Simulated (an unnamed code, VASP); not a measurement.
**TiSe: VASP beside the unnamed code**

```
CELL_PARAMETERS angstrom
4.15031 0.00000 0.00000
0.00000 4.15031 0.00000
0.00000 0.00000 5.94426
ATOMIC_POSITIONS crystal
Se 0.00000 0.50000 0.76056
Se 0.50000 0.00000 0.23944
Ti 0.00000 0.00000 0.00000
Ti 0.50000 0.50000 0.00000
```

Change from the starting cell: volume scaled by 0.98.

Alike in both runs: task single point; functional PBEsol; k mesh 7 × 7 × 5; occupations fermi-dirac, width 0.05 eV; no spin polarisation.

|  | VASP | unnamed code |
| --- | --- | --- |
| version | VASP 6.6.1 | unnamed code |
| potentials or method | VASP PAW PBE potentials, release 64 (Se, Ti_sv) | unnamed-code PAW |
| plane-wave cutoff (eV) | 520 | 420 |
| valence electrons in the cell | 36 | 56 |

VASP gave:

```
gap on the k mesh at the Fermi level (eV)       : none
pressure (GPa)                                  : -1.4
largest component of the traceless stress (GPa) : 0.23
rms of the force components (eV/Å)              : 0.035
```

Which values does the unnamed code return?

gap on the k mesh at the Fermi level (eV): none; pressure (GPa): -1.5; largest component of the traceless stress (GPa): 0.24; rms of the force components (eV/Å): 0.047.

Atom by atom the forces differ by 0.012 eV/Å (rms over components). A gap of «none» marks a metal or a gap that the smearing closes. The two sets of potentials don't hold the same shells in valence.

Caveats: this functional lacks dispersion, which binds the layers, so the pressure and a relaxed spacing across them are unreliable; the PAW data sets were made with another functional, which shifts forces and pressure a little (VASP); the PAW data sets come from PBE, with cores solved anew for the run's functional, which leaves a small shift of forces and pressure (unnamed code).

Run times:

- unnamed code: 5.3 s of wall time on 1 thread of an Intel Xeon at 2.3 GHz, started by `dft run input.yaml --threads 1 --pin off --max-ram 3584MiB --backend cpu --events-out ev --progress --plain --runs-dir out`.

Each time is that of a single run on a shared host, so it is rough. A time includes anything else that the run computed. The unnamed code was a development build.
